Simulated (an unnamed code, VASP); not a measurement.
# P: VASP beside the unnamed code, part 2 of 2

Aim: how closely do two programs agree when they are given the same cell, functional and k mesh?

VASP 6.6.1 and the unnamed code.

So far: Set-up; the unnamed code: band structure, PBE; VASP: band structure, PBE.

## 4. Comparison

Known differences besides the PAW data sets themselves: the cutoff is 420 eV in the unnamed code and 300 eV in VASP; VASP leaves aspherical gradient terms in its spheres out (LASPH is not set), the unnamed code keeps them. Total energies have different zeros and are not compared.

Both answers:

| quantity | unnamed code | VASP | difference |
| --- | --- | --- | --- |
| gap over the path points (eV) | 1.087 | 1.086 | +0.002 |

Forces (eV/Å; atoms numbered as in POSCAR):

| atom | unnamed code x, y, z | VASP x, y, z |
| --- | --- | --- |
| P1 | 0.000, 0.000, -0.113 | 0.000, 0.000, -0.135 |
| P2 | 0.000, 0.000, 0.113 | 0.000, 0.000, 0.135 |

Levels at points of the path, from each program's valence-band top (eV; 4 filled, then empty):

| k (reciprocal lattice) | unnamed code | VASP |
| --- | --- | --- |
| 0.000 0.000 0.000 | -7.70 -1.68 0.00 0.00 4.00 4.00 4.87 | -7.70 -1.68 0.00 0.00 4.00 4.00 4.87 |
| 0.136 0.000 0.000 | -7.41 -2.20 -1.44 -0.73 3.23 4.85 5.25 | -7.41 -2.20 -1.44 -0.73 3.23 4.85 5.25 |
| 0.318 0.000 0.000 | -7.31 -5.32 -2.08 -0.97 1.52 3.54 5.40 | -7.32 -5.32 -2.08 -0.97 1.52 3.55 5.40 |
| 0.500 0.000 0.000 | -9.90 -3.99 -2.60 -2.31 1.67 2.57 5.17 | -9.90 -3.99 -2.60 -2.32 1.67 2.57 5.16 |
| 0.470 0.061 0.000 | -9.88 -4.01 -2.97 -2.29 2.20 2.54 4.94 | -9.88 -4.01 -2.97 -2.29 2.20 2.54 4.94 |
| 0.409 0.182 0.000 | -9.79 -5.23 -3.33 -2.15 1.98 4.30 4.47 | -9.79 -5.24 -3.34 -2.15 1.98 4.30 4.47 |
| 0.348 0.303 0.000 | -10.12 -6.43 -2.71 -2.32 1.13 4.68 5.04 | -10.13 -6.43 -2.71 -2.32 1.13 4.68 5.04 |
| 0.303 0.303 0.000 | -9.77 -6.31 -3.03 -2.06 1.25 4.34 5.33 | -9.78 -6.31 -3.03 -2.06 1.25 4.34 5.33 |
| 0.182 0.182 0.000 | -6.98 -5.00 -3.71 -0.85 3.08 3.68 6.25 | -6.98 -5.01 -3.71 -0.85 3.08 3.68 6.26 |
| 0.061 0.061 0.000 | -7.53 -1.53 -1.43 -0.56 3.81 4.29 5.16 | -7.53 -1.53 -1.43 -0.56 3.81 4.29 5.16 |

The forces differ by 13 meV/Å r.m.s., which is 16.4 % of the r.m.s. force of 0.08 eV/Å (both taken over all components). Among the levels compared (up to four filled and three empty ones at each point), filled levels agree within 6 meV and empty ones within 5 meV.

## 5. Looking for the cause

The difference is large enough to ask for its cause, so further runs change the set-up of one program at a time, as the table lists.

| run | r.m.s. force difference (meV/Å) |
| --- | --- |
| as above | 13 |
| unnamed code's larger PAW set (cutoff 510 eV) | 23 |
| norm-conserving potentials (cutoff 599 eV) | 13 |

## 6. The unnamed code: single point, PBE

With cell and atoms fixed, the geometry can't cause a difference; cores, projectors, grids and the points listed under the comparison can. The cell compared in this pair holds 99.88 Å³, against 74.91 Å³ for the pair before.

Contents of input.yaml:

```yaml
crystal:
  lattice:
    - [3.1002073, 0.0, 0.0]
    - [-1.55010365, 2.6848582788, 0.0]
    - [0.0, 0.0, 12.0]
  atoms:
    - { symbol: P, position: [0.3333333333, 0.6666666667, 0.4467840028] }
    - { symbol: P, position: [0.6666666667, 0.3333333333, 0.5532159972] }
hamiltonian:
  xc: pbe
  pseudopotentials: { kind: paw }
kpoints:
  mp_grid: { grid: [9, 9, 1] }
scf:
  occupations: { method: gaussian, width: 0.01 }
  n_extra_bands: 4
output:
  forces: true
  eigenvalues: true
```

Command:

```sh
dft run input.yaml --threads 2 --pin off --max-ram 4608MiB --backend cpu --events-out ev --progress --plain --runs-dir out
```

Numbers of over 12 decimals in the logs are rounded to 6 here.

What it wrote:

```text
[...]
Crystal: 2 atoms, lattice volume = 99.883 Å³
Basis set: ecut = 420 eV, 1925 PW (Γ), exchange–correlation on 48×48×162 points (8 copies of the dense FFT grid, shifted against one another)
Bands: 9, of which v1, the nominal top of the filled ones, is band 5 counted from 1 (4 counted from 0)
Symmetry: 12 space group operations
[...]
k-points: 12 of 81
[...]
SCF converged after 6 iterations
Free energy (F): -1511.148216 eV
[...]
Internal energy: -1511.148216 eV  (E = F + TS)
E sigma→0 (E₀):  -1511.148216 eV
Fermi energy:    -0.225050 eV
[...]
--- Forces (eV/Å), atoms counted from 1 ---
  atom   1  P      0.00000000    -0.00000000    -0.11073260
  atom   2  P      0.00000000     0.00000000     0.11073260
  max |Σ_I F_I| component: 7.40e-17 eV/Å
--- Band table (eV; the first three rows and the last of 12) ---
[...]
```

Run time: 1.1 s. Hardware: 2 threads of Arm Neoverse V1, shared host; peak memory 0.28 GiB.

## 7. VASP: single point, PBE

The same cell, functional, mesh and smearing now go to VASP, with its own data sets and cutoff.

Contents of INCAR:

```
SYSTEM = P
PREC = Accurate
ENCUT = 300
EDIFF = 1E-08
NELM = 100
ISMEAR = 0
SIGMA = 0.01
LREAL = .FALSE.
ALGO = Normal
GGA = PE
NBANDS = 11
LORBIT = 11
LWAVE = .TRUE.
LCHARG = .FALSE.
KPAR = 8
```

Contents of POSCAR:

```
P
1.0
    3.1002073000      0.0000000000      0.0000000000
   -1.5501036500      2.6848582788      0.0000000000
    0.0000000000      0.0000000000     12.0000000000
P
2
Direct
    0.3333333333      0.6666666667      0.4467840028
    0.6666666667      0.3333333333      0.5532159972
```

Contents of KPOINTS:

```
Automatic mesh
0
Gamma
9 9 1
0 0 0
```

PAW data sets: P_GW (PBE family, release 64).

Command:

```sh
mpirun -np 8 vasp_std
```

What it wrote:

```text
[banner, memory and clock lines left out]
running    8 mpi-ranks, on    1 nodes
[...]
[... a notice as in an earlier step ...]

 LDA part: xc-table for (Slater+PW92), standard interpolation
 POSCAR, INCAR and KPOINTS ok, starting setup
[...]
entering main loop
       N       E                     dE             d eps       ncg     rms          rms(c)
DAV:   1     0.360974704994E+02    0.36097E+02   -0.27659E+03   264   0.440E+02
DAV:   2    -0.782175756960E+01   -0.43919E+02   -0.42492E+02   420   0.123E+02
DAV:   3    -0.106149759552E+02   -0.27932E+01   -0.27793E+01   381   0.329E+01
DAV:   4    -0.106731044589E+02   -0.58129E-01   -0.58082E-01   411   0.502E+00
[...]
DAV:  15    -0.104999289469E+02   -0.22402E-05   -0.20285E-07   323   0.284E-03    0.348E-04
DAV:  16    -0.104999296857E+02   -0.73879E-06   -0.10410E-07   313   0.139E-03    0.107E-04
DAV:  17    -0.104999296778E+02    0.78439E-08   -0.45685E-09   378   0.338E-04
   1 F= -.10499930E+02 E0= -.10499930E+02  d E =-.400721E-24
 writing wavefunctions
```

Hardware: 8 MPI ranks of Intel Xeon Platinum 8488C (Sapphire Rapids), shared host.

From OUTCAR (step 7):

```text
  Total        3.1748586      3.1748586      0.0907464      0.0000000      0.0000000      0.0000000
  in kB       50.9262408     50.9262408      1.4556159      0.0000000      0.0000000      0.0000000
  external PRESSURE =      34.4360325 kB  Pullay stress =       0.0000000 kB

 POSITION                                       TOTAL-FORCE (eV/Angst)
 -----------------------------------------------------------------------------------
     -0.00000      1.78991      5.36141        -0.000000      0.000000     -0.133310
      1.55010      0.89495      6.63859         0.000000     -0.000000      0.133310
 -----------------------------------------------------------------------------------
    total drift:                                0.000000      0.000000      0.000000

  FREE ENERGIE OF THE ION-ELECTRON SYSTEM (eV)
  ---------------------------------------------------
  free  energy   TOTEN  =       -10.4999296778 eV

  energy  without entropy=      -10.4999296778  energy(sigma->0) =      -10.49992968

[... 1 part as in an earlier step ...]

[... 2 further parts left out ...]
[key lines of the parts left out:]
E-fermi :  -1.2590
```

## 8. Differences

The two programs side by side:

| quantity | unnamed code | VASP | difference |
| --- | --- | --- | --- |
| gap on the k mesh (eV) | 1.085 | 1.085 | +0.001 |

Forces (eV/Å; atoms numbered as in POSCAR):

| atom | unnamed code x, y, z | VASP x, y, z |
| --- | --- | --- |
| P1 | 0.000, 0.000, -0.111 | 0.000, 0.000, -0.133 |
| P2 | 0.000, 0.000, 0.111 | 0.000, 0.000, 0.133 |

The forces differ by 13 meV/Å r.m.s., which is 16.9 % of the r.m.s. force of 0.08 eV/Å (both taken over all components).

## 9. Looking for the cause

The difference is large enough to ask for its cause, so further runs change the set-up of one program at a time, as the table lists.

| run | r.m.s. force difference (meV/Å) |
| --- | --- |
| as above | 13 |
| unnamed code's larger PAW set (cutoff 510 eV) | 23 |
| norm-conserving potentials (cutoff 599 eV) | 13 |

Wall times of the further runs, in the table's order: the unnamed code 0.76 s and the unnamed code 0.7 s, on 2 threads of Arm Neoverse V1, shared host.

## 10. Results

```
r.m.s. force difference (band structure, PBE) : 13 meV/Å
r.m.s. force difference (single point, PBE)   : 13 meV/Å
```

**Reading.** The r.m.s. force difference is 13 meV/Å (single point, PBE), beyond the 12 meV/Å picked in this series as the mark of a large difference. For band structure, PBE: no further run halves the r.m.s. force difference; only the unnamed code's side was varied. For single point, PBE: no further run halves the r.m.s. force difference; only the unnamed code's side was varied. How closely two codes agree says nothing of how well the functional describes the real material.

[Lines on the potential files, build, host, timing and source positions are cut from VASP's logs without a mark.]

[Logs are printed without paths, hosts, clocks, repeated set-up lines and the standing remarks that a program may print on its own settings, such as how far it seeks lower states.]

[Hosts, paths, dates, database ids (printed as entryN), source tags and the programs' standing remarks are cut or masked in the printed files.]
